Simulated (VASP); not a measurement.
A 71-atom supercell of GaN (wurtzite) holds Ga vacancy in charge state +0. It is relaxed twice with PBE, with the total moment held at 1 and at 3 μB, and the energies are then computed with HSE06 at these fixed geometries. These are HSE06 screened hybrid, VASP's PBE PAW potentials (set 64) (plane waves; VASP) values and carry that method's errors. Run with PREC = Normal, LREAL = Auto, ISYM = 0, EDIFF = 1E-5, 400 eV cut-off, 1×1×1 Γ-centred mesh, Gaussian smearing of 0.050 eV, potentials Ga N.

The supercell is sampled at Γ alone, which is coarse: total energies, pressure and levels can be off, energies of defects by several tenths of an eV.

Q: Which spin state lies lower, and by how much?

A: The state with 3 μB lies lower, by 0.09 eV.

The cell is a supercell with a defect, built from GaN (wurtzite). The cell's shape and the atoms' positions come from PBE relaxations; relaxing the atoms in HSE06 could change the splitting.
